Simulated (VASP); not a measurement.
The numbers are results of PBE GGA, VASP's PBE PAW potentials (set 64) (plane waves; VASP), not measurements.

VASP input:

**INCAR**
```
! general
SYSTEM  = CaF2
PREC    = Accurate
ENCUT   = 620
LREAL   = .False.
LASPH   = .True.

! electronic loop
EDIFF   = 1E-6
NELM    = 100
ALGO    = Normal

! smearing
ISMEAR  = 0
SIGMA   = 0.05

! functional
GGA     = PE

! ions
IBRION  = 2
NSW     = 40
ISIF    = 3
EDIFFG  = -0.02
PSTRESS = 300

! output
LWAVE   = .False.
LCHARG  = .False.
```

**KPOINTS**
```
Regular mesh
0
gamma
  8 8 8
0 0 0
```

File POSCAR:
```
CaF2
1
    0.0000000000     2.5550289605     2.5550289605
    2.5550289605    -0.0000000000     2.5550289605
    2.5550289605     2.5550289605     0.0000000000
Ca F
1 2
Direct
  0.0000000000   0.0000000000   0.0000000000
  0.2500000000   0.2500000000   0.2500000000
  0.7500000000   0.7500000000   0.7500000000
```

POTCAR, in this order: Ca_sv F (PBE.64 set). Program: vasp_std.

Question: Estimate the energy per atom (σ→0), band gap (on the k-mesh).

Answer: 
| Quantity | Result |
|---|---|
| energy per atom (σ→0) | -5.557 eV/atom |
| band gap (on the k-mesh) | 8.55 eV |

**OSZICAR**
```
...
DAV:   7    -0.166538617559E+02    0.49876E-02   -0.19845E-01  1224   0.403E+00    0.160E+00
DAV:   8    -0.166674328615E+02   -0.13571E-01   -0.35698E-02  1112   0.243E+00    0.203E-01
DAV:   9    -0.166704218196E+02   -0.29890E-02   -0.65775E-03  1184   0.752E-01    0.116E-01
DAV:  10    -0.166711153452E+02   -0.69353E-03   -0.10616E-03  1288   0.278E-01    0.563E-02
DAV:  11    -0.166711498440E+02   -0.34499E-04   -0.21134E-04  1032   0.155E-01    0.865E-03
DAV:  12    -0.166711551161E+02   -0.52721E-05   -0.17379E-05  1432   0.371E-02    0.390E-03
DAV:  13    -0.166711554536E+02   -0.33749E-06   -0.13551E-06   960   0.122E-02
   1 F= -.10424779E+02 E0= -.10424779E+02  d E =-.104248E+02
```

The compound is CaF2 in the fluorite structure. It was relaxed first under an external pressure of 30 GPa, where fluorite is no longer the stable phase (CaF2 takes the cotunnite structure). With PSTRESS set, F and E0 in the last line of OSZICAR include the PV term, so they are enthalpies; the energy per atom leaves it out.
